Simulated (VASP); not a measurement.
Here is the system:

```yaml
crystal:
  lattice:
    - [1.34486, -2.32936, 0.00000]
    - [1.34486, 2.32936, 0.00000]
    - [0.00000, 0.00000, 4.24213]
  atoms:
    - { symbol: Ru, position: [0.33333, 0.66667, 0.25000] }
    - { symbol: Ru, position: [0.66667, 0.33333, 0.75000] }
```

Method: PBEsol GGA, VASP's PBE PAW potentials (set 64) (plane waves; VASP). Run with 480 eV cut-off, 18×18×10 Γ-centred mesh, first-order Methfessel-Paxton smearing of 0.10 eV, potentials Ru_pv.

Each row applies one change to this cell, which was relaxed at other settings and keeps the small stress of the first row; at a fixed cut-off the stress holds a Pulay part, so it need not integrate to ΔE exactly. Stress is in GPa, positive when the cell is compressed.

| change | ΔE (meV/atom) | σxx | σyy | σzz | largest shear component, with its sign (GPa) | largest force (eV/Å) |
|---|---|---|---|---|---|---|
| none | 0.0 | 0.30 | 0.30 | 1.60 | 0.00 | 0.000 |
| uniaxial strain of +0.5 % along z | 0.0 | -0.74 | -0.74 | -1.76 | 0.00 | 0.000 |
| uniaxial strain of -0.5 % along z | 1.4 | 1.39 | 1.39 | 5.04 | 0.00 | 0.000 |
| uniaxial strain of +1.0 % along z | 1.3 | -1.68 | -1.68 | -5.07 | 0.00 | 0.000 |
| uniaxial strain of -1.0 % along z | ___ | ___ | ___ | ___ | ___ | ___ |
| uniaxial strain of +1.5 % along z | 4.0 | -2.55 | -2.55 | -8.34 | 0.00 | 0.000 |
| uniaxial strain of -1.5 % along z | 8.6 | 3.64 | 3.64 | 12.51 | 0.00 | 0.000 |
| uniaxial strain of +2.0 % along z | 8.1 | -3.37 | -3.37 | -11.48 | 0.00 | 0.000 |
| uniaxial strain of -2.0 % along z | 14.6 | 4.79 | 4.79 | 16.57 | 0.00 | 0.000 |
| uniaxial strain of +2.5 % along z | ___ | ___ | ___ | ___ | ___ | ___ |
| uniaxial strain of -2.5 % along z | 22.4 | 5.97 | 5.97 | 20.83 | 0.00 | 0.000 |
| uniaxial strain of +3.0 % along z | 20.1 | -4.95 | -4.95 | -17.33 | 0.00 | 0.000 |
| uniaxial strain of -3.0 % along z | 32.0 | 7.18 | 7.18 | 25.29 | 0.00 | 0.000 |

Task: Some entries are withheld; supply them.

Result: 
- uniaxial strain of +2.5 % along z, ΔE (meV/atom): 13.5
- uniaxial strain of +2.5 % along z, σxx: -4.17
- uniaxial strain of +2.5 % along z, σyy: -4.17
- uniaxial strain of +2.5 % along z, σzz: -14.48
- uniaxial strain of +2.5 % along z, largest shear component, with its sign (GPa): 0.00
- uniaxial strain of +2.5 % along z, largest force (eV/Å): 0.000
- uniaxial strain of -1.0 % along z, ΔE (meV/atom): 4.2
- uniaxial strain of -1.0 % along z, σxx: 2.50
- uniaxial strain of -1.0 % along z, σyy: 2.50
- uniaxial strain of -1.0 % along z, σzz: 8.67
- uniaxial strain of -1.0 % along z, largest shear component, with its sign (GPa): 0.00
- uniaxial strain of -1.0 % along z, largest force (eV/Å): 0.000

Failed runs are left out, and for metals the shear rows, which the mesh's noise covers.

The compound is Ru in the hcp structure.
